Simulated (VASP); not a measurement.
Given:

```
PbF2
1.0
    0.00000     2.99706     2.99706
    2.99706     0.00000     2.99706
    2.99706     2.99706     0.00000
Pb F
1 2
Direct
  0.00000   0.00000   0.00000
  0.25000   0.25000   0.25000
  0.75000   0.75000   0.75000
```

Calculation: PBE GGA, VASP's PBE PAW potentials (set 64) (plane waves; VASP 6.6.1). Run with 600 eV cut-off, 6×6×6 Γ-centred mesh, Gaussian smearing of 0.050 eV, potentials Pb_d F.

Unless said otherwise, spin-orbit coupling is left out, though it shifts the bands of the heavy elements here.

Each row applies one change to this cell, which was relaxed at other settings and keeps the small stress of the first row; at a fixed cut-off the stress holds a Pulay part, so it need not integrate to ΔE exactly. Stress is in GPa, positive when the cell is compressed; gaps are those on the k-mesh, and 0.00 means metallic.

```tsv
change	ΔE (meV/atom)	σxx	σyy	σzz	largest shear component, with its sign (GPa)	largest force (eV/Å)	gap (eV)
none	0.0	-0.02	-0.02	-0.02	0.00	0.000	4.43
atom 3 (F) moved by 0.200 Å along y	15.5	0.39	0.78	0.39	1.40	0.475	4.23
atom 2 (F) moved by 0.075 Å along z	2.1	0.04	0.04	0.09	-0.50	0.172	4.36
atom 3 (F) moved by -0.100 Å along y	3.8	0.08	0.18	0.08	-0.67	0.230	4.34
uniaxial strain of +1.0 % along y	0.2	-0.50	-1.04	-0.50	0.00	0.000	4.41
atom 1 (Pb) moved by 0.150 Å along y	4.5	0.38	0.56	0.38	0.00	0.191	4.42
isotropic strain of -1.0 %	4.6	2.17	2.17	2.17	0.00	0.000	4.44
biaxial strain of -4.0 % in the xz plane	32.8	7.29	5.22	7.29	0.00	0.000	4.29
shear strain γ_xz = +0.5 %	0.0	-0.02	-0.02	-0.02	-0.14	0.011	4.43
```

Failed runs are left out, and for metals the shear rows, which the mesh's noise covers.

The compound is PbF2 in the fluorite structure, the β form.
